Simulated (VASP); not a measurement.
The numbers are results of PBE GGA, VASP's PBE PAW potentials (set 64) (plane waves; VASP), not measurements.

The input files of a VASP run:

File POSCAR:
```
NiAl
1
    2.8926903333    -0.0000000000    -0.0000000000
    0.0000000000     2.8926903333     0.0000000000
    0.0000000000    -0.0000000000     2.8926903333
Al Ni
1 1
Direct
  0.5000000000   0.5000000000   0.5000000000
  0.0000000000   0.0000000000   0.0345698946
```

### INCAR
```
SYSTEM  =  NiAl
PREC  =  Accurate; ENCUT  =  480; LREAL  =  .False.
LASPH  =  .True.
EDIFF  =  1E-7; NELM  =  100; ALGO  =  Normal
LMAXMIX  =  4
ISMEAR  =  1; SIGMA  =  0.1
GGA  =  PE
ISIF  =  2
LWAVE  =  .False.; LCHARG  =  .False.
```

### KPOINTS
```
Automatic mesh
0
Gamma
12 12 12
0 0 0
```

POTCAR, in this order: Al Ni (PBE.64 set). Program: vasp_std.

The run wrote:

File OUTCAR:
```
 ion  position               nearest neighbor table
   1  0.500  0.500  0.500-   2 2.45   2 2.45   2 2.45   2 2.45   2 2.56   2 2.56   2 2.56   2 2.56
  LATTYP: Found a simple cubic cell.
 ALAT       =     2.8926903333
 Subroutine PRICEL returns:
 Original cell was already a primitive cell.
 Subroutine GETGRP returns: Found  8 space group operations
The static configuration has the point symmetry C_4v.
The dynamic configuration has the point symmetry C_4v.
 Subroutine INISYM returns: Found  8 space group operations
 Subroutine IBZKPT returns following result:
 Found    196 irreducible k-points:

 Following reciprocal coordinates:
            Coordinates               Weight
  0.000000  0.000000  0.000000      1.000000
  0.083333  0.000000  0.000000      4.000000
  0.000000  0.000000  0.083333      2.000000
  0.166667  0.000000  0.000000      4.000000
  0.000000  0.000000  0.166667      2.000000
  0.250000  0.000000  0.000000      4.000000
  0.000000  0.000000  0.250000      2.000000
  0.333333  0.000000  0.000000      4.000000
  0.000000  0.000000  0.333333      2.000000
  0.416667  0.000000  0.000000      4.000000
...
```

**OSZICAR**
```
       N       E                     dE             d eps       ncg     rms          rms(c)
DAV:   1     0.383058098655E+02    0.38306E+02   -0.54568E+03  3944   0.129E+03
DAV:   2    -0.107183042894E+02   -0.49024E+02   -0.46695E+02  3952   0.201E+02
DAV:   3    -0.119016282649E+02   -0.11833E+01   -0.11724E+01  4648   0.407E+01
DAV:   4    -0.119214420108E+02   -0.19814E-01   -0.19802E-01  4658   0.477E+00
DAV:   5    -0.119220258278E+02   -0.58382E-03   -0.58380E-03  4522   0.837E-01    0.118E+01
DAV:   6    -0.137875920071E+02   -0.18656E+01   -0.57464E+01  4356   0.130E+02    0.156E+01
DAV:   7    -0.105285410466E+02    0.32591E+01   -0.16466E+01  4304   0.779E+01    0.107E+00
DAV:   8    -0.105222398205E+02    0.63012E-02   -0.41478E-01  4840   0.804E+00    0.101E+00
DAV:   9    -0.105084755141E+02    0.13764E-01   -0.57493E-02  4612   0.390E+00    0.185E-01
DAV:  10    -0.105081010235E+02    0.37449E-03   -0.18213E-03  4570   0.686E-01    0.701E-02
DAV:  11    -0.105080972365E+02    0.37871E-05   -0.56810E-05  4508   0.711E-02    0.232E-02
DAV:  12    -0.105080960763E+02    0.11602E-05   -0.34648E-06  5148   0.324E-02    0.651E-03
DAV:  13    -0.105080952627E+02    0.81362E-06   -0.45379E-07  3566   0.758E-03    0.137E-03
DAV:  14    -0.105080952995E+02   -0.36796E-07   -0.53079E-08  2170   0.254E-03
   1 F= -.10508095E+02 E0= -.10508083E+02  d E =-.359213E-04
```

OUTCAR:
```
------------------------ aborting loop because EDIFF is reached ----------------------------------------
  FORCE on cell =-STRESS in cart. coord.  units (eV):
  Direction    XX          YY          ZZ          XY          YZ          ZX
  --------------------------------------------------------------------------------------
  Total        0.1338810      0.1338810      0.0644889      0.0000000      0.0000000      0.0000000
  in kB        8.8618384      8.8618384      4.2686413      0.0000000      0.0000000      0.0000000
  external PRESSURE =       7.3307727 kB  Pullay stress =       0.0000000 kB
  volume of cell :       24.21
      direct lattice vectors                 reciprocal lattice vectors
     2.892690333  0.000000000  0.000000000     0.345698946  0.000000000  0.000000000
     0.000000000  2.892690333  0.000000000     0.000000000  0.345698946  0.000000000
     0.000000000  0.000000000  2.892690333     0.000000000  0.000000000  0.345698946
 POSITION                                       TOTAL-FORCE (eV/Angst)
 -----------------------------------------------------------------------------------
      1.44635      1.44635      1.44635         0.000000      0.000000      0.568424
      0.00000      0.00000      0.10000         0.000000     -0.000000     -0.568424
 -----------------------------------------------------------------------------------
    total drift:                                0.000000      0.000000      0.000199
  FREE ENERGIE OF THE ION-ELECTRON SYSTEM (eV)
  ---------------------------------------------------
  free  energy   TOTEN  =       -10.5080952995 eV

  energy  without entropy=      -10.5080593782  energy(sigma->0) =      -10.50808333
```
(Selected blocks of OUTCAR.)

The compound is NiAl in the CsCl type structure. This cell was strained or had an atom moved on purpose. The run is not spin-polarised, so no magnetic state was tried. The electron count is odd and the run is not spin-polarised, which forces a metal.
